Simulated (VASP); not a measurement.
These are PBE GGA, VASP's PBE PAW potentials (set 64) (plane waves; VASP) values and carry that method's errors.

VASP input:

File KPOINTS:
```
Automatic mesh
0
Gamma
5 5 5
0 0 0
```

### INCAR
```
SYSTEM=SiMo3
PREC=Accurate; ENCUT=300; LREAL=.FALSE.
LASPH=.TRUE.
EDIFF=1E-6; NELM=100; ALGO=Normal
LMAXMIX=4
ISMEAR=-1; SIGMA=0.1
GGA=PE
ISIF=2
LWAVE=.FALSE.; LCHARG=.FALSE.
```

### POSCAR
```
SiMo3
1
    4.8143990000     0.0000000000     0.0000000000
    0.0000000000     4.8143990000     0.0000000000
    0.0000000000     0.0000000000     4.8143990000
Si Mo
2 6
Direct
  0.5000000000   0.5000000000   0.5000000000
  0.0000000000   0.0000000000   0.0000000000
  0.0000000000   0.5000000000   0.2500000000
  0.0000000000   0.5000000000   0.7500000000
  0.2500000000   0.0000000000   0.5000000000
  0.7500000000   0.0000000000   0.5000000000
  0.5000000000   0.2500000000   0.0000000000
  0.5000000000   0.7500000000   0.0000000000
```

POTCAR, in this order: Si Mo_sv (PBE.64 set). Program: vasp_std.

The resulting files:

**OSZICAR**
```
       N       E                     dE             d eps       ncg     rms          rms(c)
DAV:   1     0.804830391467E+03    0.80483E+03   -0.43186E+04  1204   0.115E+03
DAV:   2    -0.442852540983E+02   -0.84912E+03   -0.82430E+03  1233   0.432E+02
DAV:   3    -0.818216512130E+02   -0.37536E+02   -0.36601E+02  1425   0.777E+01
DAV:   4    -0.826311937804E+02   -0.80954E+00   -0.80127E+00  1360   0.939E+00
DAV:   5    -0.826424119360E+02   -0.11218E-01   -0.11186E-01  1308   0.113E+00    0.468E+01
DAV:   6    -0.791242116049E+02    0.35182E+01   -0.12528E+01  1229   0.164E+01    0.144E+01
DAV:   7    -0.788369527280E+02    0.28726E+00   -0.93017E-01  1368   0.427E+00    0.376E+00
DAV:   8    -0.787901211895E+02    0.46832E-01   -0.11742E-01  1267   0.116E+00    0.515E-01
DAV:   9    -0.787891949753E+02    0.92621E-03   -0.67466E-03  1320   0.271E-01    0.283E-01
DAV:  10    -0.787891619344E+02    0.33041E-04   -0.56817E-04  1394   0.146E-01    0.114E-01
DAV:  11    -0.787891725530E+02   -0.10619E-04   -0.20567E-05  1296   0.245E-02    0.231E-02
DAV:  12    -0.787891673464E+02    0.52066E-05   -0.99190E-06  1274   0.182E-02    0.314E-03
DAV:  13    -0.787891672370E+02    0.10935E-06   -0.18023E-07   768   0.190E-03
   1 F= -.78789167E+02 E0= -.78740735E+02  d E =-.968643E-01
```

File OUTCAR:
```
------------------------ aborting loop because EDIFF is reached ----------------------------------------
  FORCE on cell =-STRESS in cart. coord.  units (eV):
  Direction    XX          YY          ZZ          XY          YZ          ZX
  --------------------------------------------------------------------------------------
  Total       10.8888614     10.8888614     10.8888614      0.0000000      0.0000000     -0.0000000
  in kB      156.3388136    156.3388136    156.3388136      0.0000000      0.0000000     -0.0000000
  external PRESSURE =     156.3388136 kB  Pullay stress =       0.0000000 kB
  volume of cell :      111.59
      direct lattice vectors                 reciprocal lattice vectors
     4.814399000  0.000000000  0.000000000     0.207710246  0.000000000  0.000000000
     0.000000000  4.814399000  0.000000000     0.000000000  0.207710246  0.000000000
     0.000000000  0.000000000  4.814399000     0.000000000  0.000000000  0.207710246
 POSITION                                       TOTAL-FORCE (eV/Angst)
 -----------------------------------------------------------------------------------
      2.40720      2.40720      2.40720         0.000000     -0.000000      0.000000
      0.00000      0.00000      0.00000         0.000000     -0.000000      0.000000
      0.00000      2.40720      1.20360        -0.000000     -0.000000     -0.000000
      0.00000      2.40720      3.61080         0.000000     -0.000000      0.000000
      1.20360      0.00000      2.40720         0.000000     -0.000000     -0.000000
      3.61080      0.00000      2.40720        -0.000000      0.000000      0.000000
      2.40720      1.20360      0.00000        -0.000000     -0.000000      0.000000
      2.40720      3.61080      0.00000         0.000000      0.000000      0.000000
 -----------------------------------------------------------------------------------
    total drift:                                0.000000      0.000000     -0.000000
  FREE ENERGIE OF THE ION-ELECTRON SYSTEM (eV)
  ---------------------------------------------------
  free  energy   TOTEN  =       -78.7891672370 eV

  energy  without entropy=      -78.6923029811  energy(sigma->0) =      -78.74073511
```
(Selected blocks of OUTCAR.)

At this cut-off the stress carries a Pulay error, which pulls relaxed volumes low.

The structure comes from a computed database's SiMo3 entry; how it stands against other phases isn't given here. The cell was scaled from that entry and not relaxed: it is compressed, which is why the pressure is large and positive.
